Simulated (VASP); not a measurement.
# Ga16SO23 (a cell with a defect) in VASP: single point with PBE

Aim: the single point of Ga16SO23 (a cell with a defect) with PBE.

Program: VASP 6.6.1. These are calculated values, not measurements. Logs are shortened: lines on timing, memory, paths and dates and some standing lists are left out, and cuts for length are marked.

### Step 1. The cell of the first run

The cell holds a defect, 40 atoms: a = 7.503 Å, b = 7.619 Å, c = 8.397 Å, α = 107.47°, β = 104.65°, γ = 67.46°.

### Step 2. Single point, PBE

Input file INCAR:

```
PREC = Accurate ; ENCUT = 520
EDIFF = 1E-7 ; ISMEAR = 0
SIGMA = 0.01 ; LREAL = Auto
LASPH = T ; NELM = 80
ALGO = Normal ; ISIF = 2
LWAVE = F ; LCHARG = T
GGA = PE ; LELF = T
LVHAR = T ; NBANDS = 202
LUSENCCL = F
```

Input file KPOINTS:

```
regular mesh
0
Gamma
  2 2 2
```

Input file POSCAR:

```
Ga16SO23
1.0
   -4.7210111041      1.5185500000     -5.6300087380
   -6.1070000000     -4.5556500000      0.0000000000
   -1.3859888959      6.0742000000      5.6300087380
Ga S O
16 1 23
Direct
    0.5347386577      0.2872132618      0.3317904297
    0.0691173962      0.7783704031      0.8176589747
    0.2788810281      0.5390689709      0.0821023356
    0.7801031272      0.0354729470      0.5828340517
    0.2173114595      0.9668824048      0.4240229648
    0.7152303111      0.4740432512      0.9231160513
    0.9655190602      0.2164438877      0.1709290629
    0.4706457736      0.7215358233      0.6742364060
    0.3495782453      0.3333606270      0.6573711618
    0.8490835612      0.8368265734      0.1809306240
    0.1032916593      0.5779115740      0.4121525119
    0.5844212968      0.1037941594      0.9163364646
    0.4013012480      0.9250808778      0.0952652785
    0.9024924355      0.4131790424      0.5850851165
    0.1501826121      0.1697208560      0.8384501468
    0.6485405772      0.6647265530      0.3356869593
    0.8056459860      0.7981818726      0.8962645906
    0.3204123334      0.3388446951      0.4239878176
    0.5633211306      0.0986129823      0.6775287692
    0.0689295722      0.5922915150      0.1823193647
    0.9286462160      0.3958829142      0.8168023173
    0.4319024645      0.9097796864      0.3273445839
    0.6774498624      0.6457787022      0.5617309750
    0.1792796838      0.1597861830      0.0739768276
    0.5889835766      0.0690008520      0.1541746235
    0.0992419002      0.5580316406      0.6440166763
    0.3351376168      0.3228796474      0.9016152655
    0.8416033802      0.8144629321      0.4072278015
    0.1600427873      0.1871116990      0.5985318447
    0.6561229844      0.6848527456      0.1084294619
    0.9103656224      0.4332075016      0.3490703003
    0.3960974401      0.9425330178      0.8494198709
    0.4991381890      0.5105370533      0.7558279756
    1.0033415126      0.0054450625      0.2554212469
    0.2536166951      0.7549881094      0.5062201581
    0.7504785491      0.2603984295      0.0045850002
    0.2592328667      0.7454189685      1.0003706842
    0.7512884977      0.2395405092      0.4939463395
    0.0022862842      0.9963597383      0.7404383044
    0.4969963998      0.4924423296      0.2427806608
```

Potentials or basis: VASP PAW PBE potentials, release 64 (Ga_d, S, O).

Command:

```bash
cat potpaw_PBE.64/Ga_d/POTCAR potpaw_PBE.64/S/POTCAR potpaw_PBE.64/O/POTCAR > POTCAR
mpirun -np 1 vasp_std > vasp.out
```

OUTCAR:

```text
PREC = Accurate
   ENCUT = 520
   EDIFF = 1E-7
   ISMEAR = 0
   LREAL = Auto
   LASPH = T
   NELM = 80
   ISIF = 2
   GGA = PE

 ion  position               nearest neighbor table
   1  0.535  0.287  0.332-  18 1.82  40 1.83  38 1.83  25 1.86
   2  0.069  0.778  0.818-  39 1.81  37 1.82  26 1.84  17 2.18
   3  0.279  0.539  0.082-  20 1.82  40 1.83  37 1.84  27 1.87
   4  0.780  0.035  0.583-  19 1.83  39 1.83  38 1.84  28 1.87
   5  0.217  0.967  0.424-  22 1.83  35 1.84  34 1.85  29 1.85
   6  0.715  0.474  0.923-  21 1.84  33 1.85  36 1.85  30 1.87
   7  0.966  0.216  0.171-  24 1.83  36 1.84  34 1.84  31 1.86
   8  0.471  0.722  0.674-  23 1.83  33 1.85  35 1.86  32 1.88
   9  0.350  0.333  0.657-  19 1.91  18 1.93  33 1.95  26 2.00  29 2.01  27 2.11
  10  0.849  0.837  0.181-  34 1.92  20 1.96  28 1.97  30 2.06  25 2.09  17 2.27
  11  0.103  0.578  0.412-  20 1.91  18 1.93  35 1.95  26 2.01  31 2.02  28 2.10
  12  0.584  0.104  0.916-  36 1.91  19 1.96  27 1.98  25 2.08  32 2.08  17 2.27
  13  0.401  0.925  0.095-  37 1.92  22 1.94  24 1.94  25 1.98  30 2.09  32 2.10
  14  0.902  0.413  0.585-  38 1.93  23 1.94  21 1.94  29 2.04  26 2.05  31 2.05
  15  0.150  0.170  0.838-  21 1.90  39 1.91  24 1.96  32 1.99  27 2.02  29 2.08
  16  0.649  0.665  0.336-  23 1.90  40 1.92  22 1.96  30 1.98  28 2.04  31 2.08
  17  0.806  0.798  0.896-   2 2.18  12 2.27  10 2.27
  18  0.320  0.339  0.424-   1 1.82   9 1.93  11 1.93
  19  0.563  0.099  0.678-   4 1.83   9 1.91  12 1.96
  20  0.069  0.592  0.182-   3 1.82  11 1.91  10 1.96
  21  0.929  0.396  0.817-   6 1.84  15 1.90  14 1.94
  22  0.432  0.910  0.327-   5 1.83  13 1.94  16 1.96
  23  0.677  0.646  0.562-   8 1.83  16 1.90  14 1.94
  24  0.179  0.160  0.074-   7 1.83  13 1.94  15 1.96
  25  0.589  0.069  0.154-   1 1.86  13 1.98  12 2.08  10 2.09
  26  0.099  0.558  0.644-   2 1.84   9 2.00  11 2.01  14 2.05
  27  0.335  0.323  0.902-   3 1.87  12 1.98  15 2.02   9 2.11
  28  0.842  0.814  0.407-   4 1.87  10 1.97  16 2.04  11 2.10
  29  0.160  0.187  0.599-   5 1.85   9 2.01  14 2.04  15 2.08
  30  0.656  0.685  0.108-   6 1.87  16 1.98  10 2.06  13 2.09
  31  0.910  0.433  0.349-   7 1.86  11 2.02  14 2.05  16 2.08
  32  0.396  0.943  0.849-   8 1.88  15 1.99  12 2.08  13 2.10
  33  0.499  0.511  0.756-   6 1.85   8 1.85   9 1.95
  34  0.003  0.005  0.255-   7 1.84   5 1.85  10 1.92
  35  0.254  0.755  0.506-   5 1.84   8 1.86  11 1.95
  36  0.750  0.260  0.005-   7 1.84   6 1.85  12 1.91
  37  0.259  0.745  0.000-   2 1.82   3 1.84  13 1.92
  38  0.751  0.240  0.494-   1 1.83   4 1.84  14 1.93
  39  0.002  0.996  0.740-   2 1.81   4 1.83  15 1.91
  40  0.497  0.492  0.243-   1 1.83   3 1.83  16 1.92

  LATTYP: Found a triclinic cell.
 ALAT       =     8.3972536730
 B/A-ratio  =     2.8698922248
 C/A-ratio  =     2.5002968710
 COS(alpha) =     0.0108911025
 COS(beta)  =     0.4916610257
 COS(gamma) =     0.8705224073

  Lattice vectors:

 A1 = (   1.3859888959,  -6.0742000000,  -5.6300087380)
 A2 = (  -8.0560333123, -15.1855000000, -16.8900262140)
 A3 = (  19.7069888959,  -4.5556500000,  -5.6300087380)

Analysis of symmetry for initial positions (statically):
=====================================================================
 Subroutine PRICEL returns:
 Original cell was already a primitive cell.

 Routine SETGRP: Setting up the symmetry group for a
 triclinic supercell.

 Subroutine GETGRP returns: Found  1 space group operations
 (whereof  1 operations were pure point group operations)
 out of a pool of  2 trial point group operations.

The static configuration has the point symmetry C_1 .

Analysis of symmetry for dynamics (positions and initial velocities):
=====================================================================
 Subroutine PRICEL returns:
 Original cell was already a primitive cell.

 Routine SETGRP: Setting up the symmetry group for a
 triclinic supercell.

 Subroutine GETGRP returns: Found  1 space group operations
 (whereof  1 operations were pure point group operations)
 out of a pool of  2 trial point group operations.

The dynamic configuration has the point symmetry C_1 .

 Subroutine INISYM returns: Found  1 space group operations
 (whereof  1 operations are pure point group operations),
 and found     1 'primitive' translations

----------------------------------------------------------------------------------------

                                     Primitive cell

  volume of cell :     417.6919

  direct lattice vectors                    reciprocal lattice vectors
    -4.721011104  1.518550000 -5.630008738    -0.061404945  0.082315367 -0.103926406
    -6.107000000 -4.555650000  0.000000000    -0.102341575 -0.082315367  0.063615481
    -1.385988896  6.074200000  5.630008738    -0.061404945  0.082315367  0.073693212

  length of vectors
     7.502728726  7.619015417  8.397253673     0.146106416  0.145933365  0.126400460

  position of ions in fractional coordinates (direct lattice)
     0.534738658  0.287213262  0.331790430
     0.069117396  0.778370403  0.817658975
     0.278881028  0.539068971  0.082102336
     0.780103127  0.035472947  0.582834052
     0.217311460  0.966882405  0.424022965
     0.715230311  0.474043251  0.923116051
[... 32 lines left out ...]
     0.002286284  0.996359738  0.740438304
     0.496996400  0.492442330  0.242780661

  ion indices of the primitive-cell ions
   primitive index   ion index
                 1           1
                 2           2
                 3           3
                 4           4
                 5           5
                 6           6
[... 32 lines left out ...]
                39          39
                40          40

----------------------------------------------------------------------------------------

 KPOINTS: regular mesh

Automatic generation of k-mesh.
 Grid dimensions read from file:
 generate k-points for:    2    2    2

 Generating k-lattice:

  Cartesian coordinates                     Fractional coordinates (reciprocal lattice)
    -0.030702473  0.041157683 -0.051963203     0.500000000  0.000000000 -0.000000000
    -0.051170788 -0.041157683  0.031807740     0.000000000  0.500000000 -0.000000000
    -0.030702473  0.041157683  0.036846606     0.000000000  0.000000000  0.500000000

  Length of vectors
     0.073053208  0.072966682  0.063200230

  Shift w.r.t. Gamma in fractional coordinates (k-lattice)
     0.000000000  0.000000000  0.000000000

 Subroutine IBZKPT returns following result:
 ===========================================

 Found      8 irreducible k-points:

 Following reciprocal coordinates:
            Coordinates               Weight
  0.000000  0.000000  0.000000      1.000000
  0.500000  0.000000  0.000000      1.000000
  0.000000  0.500000  0.000000      1.000000
  0.500000  0.500000  0.000000      1.000000
  0.000000  0.000000  0.500000      1.000000
  0.500000  0.000000  0.500000      1.000000
  0.000000  0.500000  0.500000      1.000000
  0.500000  0.500000  0.500000      1.000000
   k-points           NKPTS =      8   k-points in BZ     NKDIM =      8   number of bands    NBANDS=    202
   number of dos      NEDOS =    301   number of ions     NIONS =     40
   total plane-waves  NPLWV = 215040
   dimension x,y,z NGX =    56 NGY =   60 NGZ =   64
   dimension x,y,z NGXF=   112 NGYF=  120 NGZF=  128
   ions per type =              16   1  23
   NGX,Y,Z   is equivalent  to a cutoff of  12.41, 13.09, 12.67 a.u.
   NGXF,Y,Z  is equivalent  to a cutoff of  24.82, 26.18, 25.34 a.u.
 SYSTEM =  unknown system
   PREC   = accura    normal or accurate (medium, high low for compatibility)
   ISTART =      0    job   : 0-new  1-cont  2-samecut
   ICHARG =      2    charge: 1-file 2-atom 10-const
   ISPIN  =      1    spin polarized calculation?
   LNONCOLLINEAR =      F non collinear calculations
   LSORBIT =      F    spin-orbit coupling
   LASPH  =      T    aspherical Exc in radial PAW
   ENCUT  =  520.0 eV  38.22 Ry    6.18 a.u.  13.95 14.17 15.61*2*pi/ulx,y,z
   NELM   =     80;   NELMIN=  2; NELMDL= -5     # of ELM steps
   EDIFF  = 0.1E-06   stopping-criterion for ELM
   LREAL  =      T    real-space projection
   EDIFFG = 0.1E-05   stopping-criterion for IOM
   NSW    =      0    number of steps for IOM
   IBRION =     -1    ionic relax: 0-MD 1-quasi-New 2-CG
   NFREE  =      0    steps in history (QN), initial steepest desc. (CG)
   ISIF   =      2    stress and relaxation
   ISYM   =      2    0-nonsym 1-usesym 2-fastsym
   POTIM  = 0.5000    time-step for ionic-motion
   TEBEG  =    0.0;   TEEND  =   0.0 temperature during run
   PSTRESS=    0.0 pullay stress
   NELECT =     352.0000    total number of electrons
   NUPDOWN=      -1.0000    fix difference up-down
   EMIN   =  10.00;   EMAX   =-10.00  energy-range for DOS
   EFERMI =   0.00;   METHOD = LEGACY
   ISMEAR =     0;   SIGMA  =   0.01  broadening in eV -4-tet -1-fermi 0-gaus
   EFERMI_NEDOS =   21; number of points for ismear=-14 and -15
   IALGO  =     38    algorithm
   IMIX   =      4    mixing-type and parameters
     AMIX     =   0.40;   BMIX     =  1.00
     AMIX_MAG =   1.60;   BMIX_MAG =  1.00
  volume/ion in A,a.u.               =      10.44        70.47
  Fermi-wavevector in a.u.,A,eV,Ry     =   1.546335  2.922150 32.533613  2.391153
  Thomas-Fermi vector in A             =   2.651586
   LORBIT       =      0    0 simple, 1 ext, 2 COOP (PROOUT), +10 PAW based schemes
   GGA     = PE    functional components
   LHFCALC =     F    Hartree Fock is set to
   AEXX    =    0.0000 exact exchange contribution
   IVDW    =     0    specifies the selected vdW correction
   LEPSILON=     F    determine dielectric tensor
   LRPA    =     F    only Hartree local field effects (RPA)
 non-spin polarized calculation
 Gauss-broadening in eV      SIGMA  =   0.01
  energy-cutoff  :      520.00
  volume of cell :      417.69
 maximum number of plane-waves:     11306
 NGX is ok and might be reduce to    56
   NGX = 27   NGY = 29   NGZ = 31

 number of electron     351.9999986 magnetization

 Free energy of the ion-electron system (eV)
  ---------------------------------------------------
  ext. energy  EPLUGINS =         0.00000000
  ---------------------------------------------------
  free energy    TOTEN  =      -233.57081947 eV

  energy without entropy =     -233.57081947  energy(sigma->0) =     -233.57081947

 E-fermi :   4.7012     XC(G=0): -11.7450

 val. band max:        4.6378928711   @ k =   0.0000   0.0000   0.0000
 cond. band min:       6.8121564176   @ k =   0.0000   0.0000   0.0000
 fundamental gap:      2.1742635465
 Fermi energy:         4.7011632627

 k-point     1 :       0.0000    0.0000    0.0000
  band No.  band energies     occupation
      1     -14.8056      2.00000
      2     -14.0827      2.00000
      3     -14.0586      2.00000
      4     -13.7757      2.00000
      5     -13.7540      2.00000
      6     -13.6391      2.00000
[... 1517 lines left out ...]
    187      10.9344      0.00000
    188      11.0862      0.00000
 [bands above 188 left out]

------------------------ aborting loop because EDIFF is reached ----------------------------------------

  FORCE on cell =-STRESS in cart. coord.  units (eV):
  Direction    XX          YY          ZZ          XY          YZ          ZX
  --------------------------------------------------------------------------------------
  -------------------------------------------------------------------------------------
  Total       32.5489128     36.7831678     40.0048461      0.0904893      0.0148521      0.0346847
  in kB      124.8507046    141.0924057    153.4500781      0.3470975      0.0569694      0.1330433
  external PRESSURE =     139.7977295 kB  Pullay stress =       0.0000000 kB

 VOLUME and BASIS-vectors are now :
 -----------------------------------------------------------------------------
  energy-cutoff  :      520.00
  volume of cell :      417.69
      direct lattice vectors                 reciprocal lattice vectors
    -4.721011104  1.518550000 -5.630008738    -0.061404945  0.082315367 -0.103926406
    -6.107000000 -4.555650000  0.000000000    -0.102341575 -0.082315367  0.063615481
    -1.385988896  6.074200000  5.630008738    -0.061404945  0.082315367  0.073693212

 POSITION                                       TOTAL-FORCE (eV/Angst)
 -----------------------------------------------------------------------------------
     -4.73838      1.51895     -1.14260         0.003460      0.002215      0.010549
     -6.21308      1.52560      4.21430         0.026250     -0.011189      0.062875
     -4.72249     -1.53361     -1.10787         0.003806      0.005049      0.006711
     -4.70731      4.56327     -1.11063         0.005977     -0.000182     -0.000696
     -7.51837     -1.49918      1.16379        -0.008465     -0.000434     -0.002867
     -7.55102      4.53373      1.17040        -0.009248      0.001264     -0.006114
[... 32 lines left out ...]
     -7.12180     -0.03802      4.15580        -0.006014      0.004428     -0.005592
     -5.69016     -0.01398     -1.43124        -0.004460     -0.004351     -0.002233
 -----------------------------------------------------------------------------------
    total drift:                               -0.009458     -0.018687     -0.012232

  FREE ENERGIE OF THE ION-ELECTRON SYSTEM (eV)
  ---------------------------------------------------
  free  energy   TOTEN  =      -233.5708194687 eV

  energy  without entropy=     -233.5708194687  energy(sigma->0) =     -233.57081947
```

Wall time 3.5 min (1 × NVIDIA H100 80GB with 1 thread of Intel Xeon Platinum 8481C at 2.70GHz (Sapphire Rapids), shared host); peak memory 1.7 GiB.

Results:

```
Free energy            : -233.5708 eV
Pressure               : 14.0 GPa
Largest force          : 0.069 eV/Å
Band gap on the k mesh : 2.17 eV
```

Forces in eV/Å, atoms in the order of the input:
```
Ga   0.003  0.002  0.011
Ga   0.026 -0.011  0.063
Ga   0.004  0.005  0.007
Ga   0.006  0.000 -0.001
Ga  -0.008  0.000 -0.003
Ga  -0.009  0.001 -0.006
Ga  -0.006  0.002  0.000
Ga  -0.008 -0.003 -0.011
Ga  -0.008  0.004 -0.009
Ga   0.000 -0.051 -0.039
Ga  -0.006 -0.002 -0.005
Ga   0.000  0.053 -0.041
Ga   0.009  0.001  0.004
Ga   0.005  0.000  0.005
Ga   0.008 -0.010  0.011
Ga   0.004  0.008  0.008
S   -0.009 -0.001 -0.020
O    0.023  0.003 -0.016
O    0.023  0.008 -0.010
O    0.022 -0.012 -0.018
O   -0.021  0.001  0.020
O   -0.022  0.001  0.007
O   -0.023 -0.002  0.019
O   -0.020 -0.004  0.007
O   -0.009  0.000 -0.005
O   -0.017  0.000  0.018
O   -0.010 -0.012  0.008
O   -0.016  0.006  0.008
O    0.015  0.006 -0.003
O    0.017 -0.007 -0.012
O    0.012 -0.005 -0.004
O    0.011  0.013 -0.006
O    0.010  0.004  0.010
O    0.004 -0.002  0.004
O    0.008 -0.001  0.007
O    0.006  0.006  0.008
O   -0.007  0.000 -0.001
O   -0.007 -0.001 -0.009
O   -0.006  0.004 -0.006
O   -0.004 -0.004 -0.002
```

Stress tensor (GPa, compression positive):
```
12.49  0.03  0.01
 0.03 14.11  0.01
 0.01  0.01 15.35
```

Levels at points of the mesh, in eV from the valence-band top:
| k point | band 173 | band 174 | band 175 | band 176 | band 177 | band 178 | band 179 | band 180 |
| --- | --- | --- | --- | --- | --- | --- | --- | --- |
| (0.00, 0.00, 0.00) | -0.58 | -0.32 | -0.22 | 0.00 | 2.17 | 4.92 | 5.22 | 5.53 |
| (0.50, 0.00, 0.00) | -0.68 | -0.57 | -0.24 | -0.05 | 4.08 | 4.11 | 5.26 | 5.45 |
| (0.00, 0.50, 0.00) | -0.57 | -0.49 | -0.33 | -0.08 | 4.03 | 4.15 | 5.35 | 5.50 |
| (0.50, 0.50, 0.00) | -0.58 | -0.49 | -0.20 | -0.07 | 4.39 | 4.56 | 4.88 | 4.99 |
| (0.00, 0.00, 0.50) | -0.62 | -0.61 | -0.33 | -0.11 | 3.73 | 3.81 | 5.36 | 5.49 |
| (0.50, 0.00, 0.50) | -0.56 | -0.46 | -0.21 | -0.15 | 4.45 | 4.58 | 4.78 | 4.87 |
| (0.00, 0.50, 0.50) | -0.50 | -0.33 | -0.29 | -0.04 | 4.45 | 4.52 | 4.83 | 5.02 |
| (0.50, 0.50, 0.50) | -0.62 | -0.53 | -0.22 | -0.01 | 4.50 | 4.61 | 5.17 | 5.36 |

Caveat: the k points lie up to 0.46 Å⁻¹ apart.
